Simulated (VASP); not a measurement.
Cost and result of VASP (PAW) for the lattice constant a of Tl (hcp). Static lattice. The cost counts the five points of the equation of state, all on the same mesh and cut-off. With PBE it took about 5 core-minutes. Costs are core time on shared hosts, one run each; read them as rough ratios.

```json
[
 {"level": "PBE", "k-mesh": "12×12×7", "cut-off (eV)": "520", "lattice constant a (Å)": "3.630", "cost over PBE": "reference"},
 {"level": "LDA", "k-mesh": "12×12×7", "cut-off (eV)": "520", "lattice constant a (Å)": "3.454", "cost over PBE": "within a factor of 2"},
 {"level": "PBEsol", "k-mesh": "12×12×7", "cut-off (eV)": "520", "lattice constant a (Å)": "3.511", "cost over PBE": "within a factor of 2"},
 {"level": "optB86b-vdW", "k-mesh": "12×12×7", "cut-off (eV)": "520", "lattice constant a (Å)": "3.553", "cost over PBE": "about 3 times"},
 {"level": "SCAN", "k-mesh": "12×12×7", "cut-off (eV)": "520", "lattice constant a (Å)": "3.566", "cost over PBE": "about 9 times"},
 {"level": "r2SCAN", "k-mesh": "12×12×7", "cut-off (eV)": "520", "lattice constant a (Å)": "…", "cost over PBE": "about 9 times"}
]
```

**Question.** Complete the blanks.

**Answer.** 
- r2SCAN, lattice constant a (Å): 3.584

Left out are levels that failed, ran on another kind of processor or have no fit band path; at most nine are shown.

The compound is Tl in the hcp structure.
